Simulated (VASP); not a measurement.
# H18SO8 in VASP: a series of runs

The runs below take H18SO8 through single point, with r2SCAN+D3(BJ).

All numbers are computed with VASP 6.6.1; they aren't measurements. Logs are shortened: lines on timing, memory, paths and dates and some standing lists are left out, and cuts for length are marked.

### 1 The structure

The cell holds a amorphous, 27 atoms: a = 6.694 Å, b = 6.694 Å, c = 6.694 Å, α = 90.00°, β = 90.00°, γ = 90.00°.

The cell was built by a generator and needn't be a form met in nature.

### 2 Single point, r2SCAN+D3(BJ)

POSCAR reads:

```
H18SO8
1.0
    6.6943300000      0.0000000000      0.0000000000
    0.0000000000      6.6943300000      0.0000000000
    0.0000000000      0.0000000000      6.6943300000
O H S
8 18 1
Direct
    1.0134397318      0.5516011311      0.2985511620
    0.3911071011      0.3758852641      0.4327692241
    0.0328038803      0.0657123267      0.3575264440
    0.5325551624      0.2241299727      0.7650056092
    0.3184934116      0.5251160310     -0.0553005304
    1.0616895193      0.7241053250      0.6847287182
    0.7145300575      0.2630733770      0.1716527270
    0.1993179302      0.0127869406      0.9150729050
    0.9922128129      0.6600212419      0.1989892939
    0.9498934173      0.4424341196      0.2336156120
    0.4888764073      0.3396008264      0.3370912399
    0.2973411828      0.4620477329      0.3585870431
    0.1477519035      0.1592392368      0.3640991705
    0.0582283813     -0.0294278890      0.4799733506
    0.4174876351      0.1299159139      0.7929098207
    0.4929246093      0.2958175053      0.6494600655
    0.4148137304      0.6362249844     -0.0231389848
    0.4223126138      0.4493952345     -0.1345765745
    1.0392974353      0.6467562848      0.5630137743
    1.1421755426      0.6429769671      0.7798838719
    0.6916151430      0.2414730078      0.0331623927
    0.8122246737      0.1644077899      0.2179008205
    0.1337699217      0.1176966179      0.9763337033
    0.1074491398     -0.0519992292      0.8176919871
    0.5646718940      0.8775037980      1.1294184780
    0.6516858296      0.9531349665      0.8533789042
    0.7008318980      0.8130014505      0.9843255412
```

INCAR.step1 reads:

```
SYSTEM = H18SO8
  PREC = Accurate
  ENCUT = 520
  ISMEAR = -1
  SIGMA = 0.05
  LREAL = Auto
  LASPH = .True.
  NELM = 100
  NBANDS = 55
  GGA = PE
  ALGO = Normal
  EDIFF = 1E-4
  LWAVE = .True.
  LCHARG = .False.
```

INCAR.step2 reads:

```
SYSTEM = H18SO8
  PREC = Accurate
  ENCUT = 520
  EDIFF = 1E-7
  ISMEAR = -1
  SIGMA = 0.05
  LREAL = Auto
  LASPH = .True.
  NELM = 100
  ALGO = Normal
  ISIF = 2
  LWAVE = .False.
  LCHARG = .False.
  METAGGA = R2SCAN
  LMIXTAU = .True.
  IVDW = 12
  VDW_S6 = 1.0
  VDW_S8 = 0.78981345
  VDW_A1 = 0.49484001
  VDW_A2 = 5.73083694
  NBANDS = 55
  ISTART = 1
```

KPOINTS reads:

```
Automatic mesh
0
Gamma
  1 1 1
  0 0 0
```

Potentials or basis: VASP PAW PBE potentials, release 64 (O, H, S).

The run is started by

```bash
cat potpaw_PBE.64/O/POTCAR potpaw_PBE.64/H/POTCAR potpaw_PBE.64/S/POTCAR > POTCAR
cp INCAR.step1 INCAR
mpirun -np 1 vasp_gam > vasp.out
cp INCAR.step2 INCAR
mpirun -np 1 vasp_gam > vasp.out
```

OUTCAR:

```text
SYSTEM = H18SO8
   PREC = Accurate
   ENCUT = 520
   EDIFF = 1E-7
   ISMEAR = -1
   LREAL = Auto
   LASPH = .True.
   NELM = 100
   ISIF = 2
   METAGGA = R2SCAN
   IVDW = 12
   ISTART = 1
 IVDW          = 12

 ion  position               nearest neighbor table
   1  0.013  0.552  0.299-  10 0.95   9 1.00
   2  0.391  0.376  0.433-  11 0.95  12 0.99
   3  0.033  0.066  0.358-  13 0.99  14 1.05
   4  0.533  0.224  0.765-  16 0.95  15 1.01
   5  0.318  0.525  0.945-  17 1.01  18 1.01
   6  0.062  0.724  0.685-  19 0.98  20 1.00
   7  0.715  0.263  0.172-  21 0.95  22 0.98
   8  0.199  0.013  0.915-  23 0.92  24 1.00
   9  0.992  0.660  0.199-   1 1.00
  10  0.950  0.442  0.234-   1 0.95
  11  0.489  0.340  0.337-   2 0.95
  12  0.297  0.462  0.359-   2 0.99
  13  0.148  0.159  0.364-   3 0.99
  14  0.058  0.971  0.480-   3 1.05
[... 10 lines left out ...]
  25  0.565  0.878  0.129-  27 1.40
  26  0.652  0.953  0.853-  27 1.33
  27  0.701  0.813  0.984-  26 1.33  25 1.40

  LATTYP: Found a simple cubic cell.
 ALAT       =     6.6943300000

  Lattice vectors:

 A1 = (   6.6943300000,   0.0000000000,   0.0000000000)
 A2 = (   0.0000000000,   6.6943300000,   0.0000000000)
 A3 = (   0.0000000000,   0.0000000000,   6.6943300000)

Analysis of symmetry for initial positions (statically):
=====================================================================
 Subroutine PRICEL returns:
 Original cell was already a primitive cell.

 Routine SETGRP: Setting up the symmetry group for a
 simple cubic supercell.

 Subroutine GETGRP returns: Found  1 space group operations
 (whereof  1 operations were pure point group operations)
 out of a pool of 48 trial point group operations.

The static configuration has the point symmetry C_1 .

Analysis of symmetry for dynamics (positions and initial velocities):
=====================================================================
 Subroutine PRICEL returns:
 Original cell was already a primitive cell.

 Routine SETGRP: Setting up the symmetry group for a
 simple cubic supercell.

 Subroutine GETGRP returns: Found  1 space group operations
 (whereof  1 operations were pure point group operations)
 out of a pool of 48 trial point group operations.

The dynamic configuration has the point symmetry C_1 .

 Subroutine INISYM returns: Found  1 space group operations
 (whereof  1 operations are pure point group operations),
 and found     1 'primitive' translations

----------------------------------------------------------------------------------------

                                     Primitive cell

  volume of cell :     300.0001

  direct lattice vectors                    reciprocal lattice vectors
     6.694330000  0.000000000  0.000000000     0.149380147  0.000000000  0.000000000
     0.000000000  6.694330000  0.000000000     0.000000000  0.149380147  0.000000000
     0.000000000  0.000000000  6.694330000     0.000000000  0.000000000  0.149380147

  length of vectors
     6.694330000  6.694330000  6.694330000     0.149380147  0.149380147  0.149380147

  position of ions in fractional coordinates (direct lattice)
     0.013439732  0.551601131  0.298551162
     0.391107101  0.375885264  0.432769224
     0.032803880  0.065712327  0.357526444
     0.532555162  0.224129973  0.765005609
     0.318493412  0.525116031  0.944699470
     0.061689519  0.724105325  0.684728718
[... 19 lines left out ...]
     0.651685830  0.953134967  0.853378904
     0.700831898  0.813001451  0.984325541

  ion indices of the primitive-cell ions
   primitive index   ion index
                 1           1
                 2           2
                 3           3
                 4           4
                 5           5
                 6           6
[... 19 lines left out ...]
                26          26
                27          27

----------------------------------------------------------------------------------------

 KPOINTS: Automatic mesh

Automatic generation of k-mesh.
 Grid dimensions read from file:
 generate k-points for:    1    1    1

 Generating k-lattice:

  Cartesian coordinates                     Fractional coordinates (reciprocal lattice)
     0.149380147  0.000000000  0.000000000     1.000000000  0.000000000  0.000000000
     0.000000000  0.149380147  0.000000000     0.000000000  1.000000000  0.000000000
     0.000000000  0.000000000  0.149380147     0.000000000  0.000000000  1.000000000

  Length of vectors
     0.149380147  0.149380147  0.149380147

  Shift w.r.t. Gamma in fractional coordinates (k-lattice)
     0.000000000  0.000000000  0.000000000

 Subroutine IBZKPT returns following result:
 ===========================================

 Found      1 irreducible k-points:

 Following reciprocal coordinates:
            Coordinates               Weight
  0.000000  0.000000  0.000000      1.000000
   k-points           NKPTS =      1   k-points in BZ     NKDIM =      1   number of bands    NBANDS=     55
   number of dos      NEDOS =    301   number of ions     NIONS =     27
   total plane-waves  NPLWV = 125000
   dimension x,y,z NGX =    50 NGY =   50 NGZ =   50
   dimension x,y,z NGXF=   100 NGYF=  100 NGZF=  100
   ions per type =               8  18   1
   NGX,Y,Z   is equivalent  to a cutoff of  12.42, 12.42, 12.42 a.u.
   NGXF,Y,Z  is equivalent  to a cutoff of  24.83, 24.83, 24.83 a.u.
 SYSTEM =  H18SO8
   PREC   = accura    normal or accurate (medium, high low for compatibility)
   ISTART =      1    job   : 0-new  1-cont  2-samecut
   ICHARG =      0    charge: 1-file 2-atom 10-const
   ISPIN  =      1    spin polarized calculation?
   LNONCOLLINEAR =      F non collinear calculations
   LSORBIT =      F    spin-orbit coupling
   LASPH  =      T    aspherical Exc in radial PAW
   ENCUT  =  520.0 eV  38.22 Ry    6.18 a.u.  12.45 12.45 12.45*2*pi/ulx,y,z
   NELM   =    100;   NELMIN=  2; NELMDL=  0     # of ELM steps
   EDIFF  = 0.1E-06   stopping-criterion for ELM
   LREAL  =      T    real-space projection
   EDIFFG = 0.1E-05   stopping-criterion for IOM
   NSW    =      0    number of steps for IOM
   IBRION =     -1    ionic relax: 0-MD 1-quasi-New 2-CG
   NFREE  =      0    steps in history (QN), initial steepest desc. (CG)
   ISIF   =      2    stress and relaxation
   ISYM   =      2    0-nonsym 1-usesym 2-fastsym
   POTIM  = 0.5000    time-step for ionic-motion
   TEBEG  =    0.0;   TEEND  =   0.0 temperature during run
   PSTRESS=    0.0 pullay stress
   NELECT =      72.0000    total number of electrons
   NUPDOWN=      -1.0000    fix difference up-down
   EMIN   =  10.00;   EMAX   =-10.00  energy-range for DOS
   EFERMI =   0.00;   METHOD = LEGACY
   ISMEAR =    -1;   SIGMA  =   0.05  broadening in eV -4-tet -1-fermi 0-gaus
   EFERMI_NEDOS =   21; number of points for ismear=-14 and -15
   IALGO  =     38    algorithm
   IMIX   =      4    mixing-type and parameters
     AMIX     =   0.40;   BMIX     =  1.00
     AMIX_MAG =   1.60;   BMIX_MAG =  1.00
  volume/ion in A,a.u.               =      11.11        74.98
  Fermi-wavevector in a.u.,A,eV,Ry     =   1.017369  1.922549 14.082573  1.035040
  Thomas-Fermi vector in A             =   2.150766
   LORBIT       =      0    0 simple, 1 ext, 2 COOP (PROOUT), +10 PAW based schemes
   METAGGA = R2SCAN    functional components
   LHFCALC =     F    Hartree Fock is set to
   AEXX    =    0.0000 exact exchange contribution
   IVDW    =    12    specifies the selected vdW correction
   LEPSILON=     F    determine dielectric tensor
   LRPA    =     F    only Hartree local field effects (RPA)
 non-spin polarized calculation
  energy-cutoff  :      520.00
  volume of cell :      300.00
 maximum number of plane-waves:      4061
 NGX is ok and might be reduce to    50
   NGX = 25   NGY = 25   NGZ = 25

 number of electron      72.0000019 magnetization

 Free energy of the ion-electron system (eV)
  ---------------------------------------------------
  ext. energy  EPLUGINS =         0.00000000
  ---------------------------------------------------
  free energy    TOTEN  =      -140.89077919 eV

  energy without entropy =     -140.89077919  energy(sigma->0) =     -140.89077919

 E-fermi :  -2.1932     XC(G=0):  -6.8855

 val. band max:       -3.4860670187   @ k =   0.0000   0.0000   0.0000
 cond. band min:       1.2965804623   @ k =   0.0000   0.0000   0.0000
 fundamental gap:      4.7826474810
 Fermi energy:        -2.1931529520

 k-point     1 :       0.0000    0.0000    0.0000
  band No.  band energies     occupation
      1     -23.9877      2.00000
      2     -23.7315      2.00000
      3     -23.6594      2.00000
      4     -23.5338      2.00000
      5     -23.2837      2.00000
      6     -23.0968      2.00000
[... 40 lines left out ...]
     47       6.3945      0.00000
     48       6.4420      0.00000
 [bands above 48 left out]

------------------------ aborting loop because EDIFF is reached ----------------------------------------

 Edisp (eV)   -0.48329

 E8    (eV) :    -0.0757

  FORCE on cell =-STRESS in cart. coord.  units (eV):
  Direction    XX          YY          ZZ          XY          YZ          ZX
  --------------------------------------------------------------------------------------
  -------------------------------------------------------------------------------------
  Total      -4.52467    -0.47097    -1.92400    -1.41773     3.58037    -0.78103
  in kB     -24.16442    -2.51525   -10.27527    -7.57153    19.12129    -4.17117
  external pressure =      -12.32 kB  Pullay stress =        0.00 kB

 VOLUME and BASIS-vectors are now :
 -----------------------------------------------------------------------------
  energy-cutoff  :      520.00
  volume of cell :      300.00
      direct lattice vectors                 reciprocal lattice vectors
     6.694330000  0.000000000  0.000000000     0.149380147  0.000000000  0.000000000
     0.000000000  6.694330000  0.000000000     0.000000000  0.149380147  0.000000000
     0.000000000  0.000000000  6.694330000     0.000000000  0.000000000  0.149380147

 POSITION                                       TOTAL-FORCE (eV/Angst)
 -----------------------------------------------------------------------------------
      0.08997      3.69260      1.99860         0.456593      1.835659     -0.580767
      2.61820      2.51630      2.89710        -1.559473      0.621291      0.007348
      0.21960      0.43990      2.39340         1.313171     -1.113422      2.394734
      3.56510      1.50040      5.12120        -0.364083     -1.656445      1.699111
      2.13210      3.51530      6.32413         2.140001      0.683951     -0.500574
      0.41297      4.84740      4.58380        -0.015488     -0.067649     -0.024534
[... 19 lines left out ...]
      4.36260      6.38060      5.71280        -0.091840      0.372675     -0.278043
      4.69160      5.44250      6.58940        -0.567214     -0.420039      1.319260
 -----------------------------------------------------------------------------------
    total drift:                               -0.010932      0.003437     -0.007673

  FREE ENERGIE OF THE ION-ELECTRON SYSTEM (eV)
  ---------------------------------------------------
  free  energy   TOTEN  =      -141.3740681535 eV

  energy  without entropy=     -141.3740681535  energy(sigma->0) =     -141.37406815
```

It took 2.3 min on 1 thread of Intel Xeon Platinum 8259CL at 2.50GHz (Skylake/Cascade Lake), shared host; peak memory 0.37 GiB.

Results:

```yaml
Free_energy: -141.3741 eV
Pressure: -1.2 GPa
Largest_force: 2.949 eV/Å
Band_gap_on_the_k_mesh: 4.78 eV, direct
Dispersion_energy_per_atom: -0.018 eV
```

Forces on the atoms (eV/Å):
```
O    0.457  1.836 -0.581
O   -1.559  0.621  0.007
O    1.313 -1.113  2.395
O   -0.364 -1.656  1.699
O    2.140  0.684 -0.501
O   -0.015 -0.068 -0.025
O    0.553  0.282  1.127
O    0.973 -1.850 -1.845
H    0.390 -0.632  0.942
H   -0.850 -0.949 -0.186
H    1.235 -0.426 -1.024
H    0.177 -0.230  0.482
H   -0.634 -0.604  0.131
H   -0.558  1.697 -2.334
H    0.665  0.962 -0.014
H   -0.381  0.571 -1.518
H   -1.253 -0.511 -0.008
H   -1.352 -0.239  0.665
H   -0.014 -0.037  0.185
H    0.004  0.147 -0.463
H   -0.297 -0.134 -1.028
H   -0.232 -0.013  0.088
H   -1.218  1.704  1.064
H    0.620  0.222  0.688
H    0.859 -0.216 -0.990
H   -0.092  0.373 -0.278
S   -0.567 -0.420  1.319
```

Caveat: the PAW data sets were made with another functional, which shifts forces and pressure a little. r2SCAN opens gaps a little over a GGA but as a rule still falls short of measured ones.

### 3 Single point, r2SCAN+D3(BJ)

POSCAR reads:

```
H18SO8
1.0
    6.6943300000      0.0000000000      0.0000000000
    0.0000000000      6.6943300000      0.0000000000
    0.0000000000      0.0000000000      6.6943300000
O H S
8 18 1
Direct
    1.0076139061      0.5688396001      0.3027188681
    0.3990541249      0.3548824154      0.4194594530
    0.0454265027      0.0818453826      0.3685208228
    0.5353784471      0.2296719761      0.7876516395
    0.2880049236      0.5075041117     -0.0477867091
    1.0595981973      0.7250165439      0.6685508483
    0.7331129478      0.2731415989      0.1681721696
    0.2197083203      0.0155056593      0.9024801586
    0.9908086396      0.6822788838      0.2091322059
    0.9114429674      0.4725043432      0.2518399900
    0.5089829751      0.3456507223      0.3233183903
    0.3195390726      0.4708611616      0.3717026200
    0.1679630374      0.1576109932      0.3593190058
    0.0747348876     -0.0182691920      0.4741475248
    0.4144552181      0.1635861991      0.8210082264
    0.5109398551      0.2924116379      0.6574668413
    0.3569289234      0.6290995514     -0.0088134287
    0.4013545792      0.4208785644     -0.0797241845
    1.0011457457      0.6514916355      0.5560675975
    1.1364244069      0.6221683126      0.7393271619
    0.7092569383      0.2444606107      0.0308021863
    0.8017232494      0.1554151050      0.2236519562
    0.1385949005      0.1267490548      0.9451730046
    0.1332470912     -0.0692526362      0.8189019663
    0.5854805485      0.8770556575      1.1026346177
    0.6579896719      0.9366583362      0.8291494444
    0.7031921044      0.7905197383      0.9692232083
```

INCAR.step1 reads:

```
  PREC = Accurate
  ENCUT = 520
  ISMEAR = -1
  SIGMA = 0.05
  LREAL = Auto
  LASPH = T
  NELM = 100
  NBANDS = 55
  GGA = PE
  ALGO = Normal
  EDIFF = 1E-4
  LWAVE = T
  LCHARG = F
```

INCAR.step2 reads:

```
  PREC = Accurate
  ENCUT = 520
  EDIFF = 1E-7
  ISMEAR = -1
  SIGMA = 0.05
  LREAL = Auto
  LASPH = T
  NELM = 100
  ALGO = Normal
  ISIF = 2
  LWAVE = F
  LCHARG = F
  METAGGA = R2SCAN
  LMIXTAU = T
  IVDW = 12
  VDW_S6 = 1.0
  VDW_S8 = 0.78981345
  VDW_A1 = 0.49484001
  VDW_A2 = 5.73083694
  NBANDS = 55
  ISTART = 1
```

KPOINTS reads:

```
regular mesh
0
Gamma
  1 1 1
```

Potentials or basis: VASP PAW PBE potentials, release 64 (O, H, S).

The run is started by

```bash
cat potpaw_PBE.64/O/POTCAR potpaw_PBE.64/H/POTCAR potpaw_PBE.64/S/POTCAR > POTCAR
cp INCAR.step1 INCAR
mpirun -np 1 vasp_gam > vasp.out
cp INCAR.step2 INCAR
mpirun -np 1 vasp_gam > vasp.out
```

Run time: 2.5 min. Hardware: 1 thread of Intel Xeon Platinum 8259CL at 2.50GHz (Skylake/Cascade Lake), shared host; peak memory 0.36 GiB.

It converged, with:

```
Free energy                : -141.9220 eV
Pressure                   : -0.7 GPa
Largest force              : 1.892 eV/Å
Band gap on the k mesh     : 4.77 eV, direct
Dispersion energy per atom : -0.018 eV
```

Forces in eV/Å, atoms in the order of the input:
```
O   -0.312  1.029 -0.579
O   -0.369  0.922 -0.632
O    0.051 -1.090  0.951
O    1.557  1.017 -0.351
O    0.227  0.246  0.157
O   -0.003 -0.401  0.046
O    0.396 -0.269  1.257
O   -0.236  0.092 -0.161
H    0.289 -0.674  0.677
H   -0.058 -0.420 -0.061
H    0.032 -0.247 -0.003
H    0.245 -0.895  0.428
H    0.231  0.346  0.009
H   -0.327  0.615 -0.807
H   -1.328 -1.289  0.142
H   -0.069 -0.077  0.042
H   -0.239  0.028 -0.075
H   -0.074 -0.048 -0.290
H    0.116  0.317 -0.273
H    0.068  0.277  0.244
H   -0.383 -0.035 -1.079
H    0.079  0.604 -0.034
H   -0.186 -0.111  0.196
H    0.254  0.112  0.092
H   -0.355  0.194  0.314
H    0.265 -0.648  0.657
S    0.128  0.406 -0.867
```

Stress tensor (GPa, compression positive):
```
-0.21  0.90 -1.19
 0.90 -1.49  1.56
-1.19  1.56 -0.45
```

Levels at points of the mesh, in eV from the valence-band top:
```
           k point  band 32  band 33  band 34  band 35  band 36  band 37  band 38  band 39  band 40  band 41
(0.00, 0.00, 0.00)    -1.15    -0.92    -0.76    -0.67     0.00     4.77     6.55     7.20     8.04     8.55
```

Caveat: the PAW data sets were made with another functional, which shifts forces and pressure a little. r2SCAN opens gaps a little over a GGA but as a rule still falls short of measured ones.
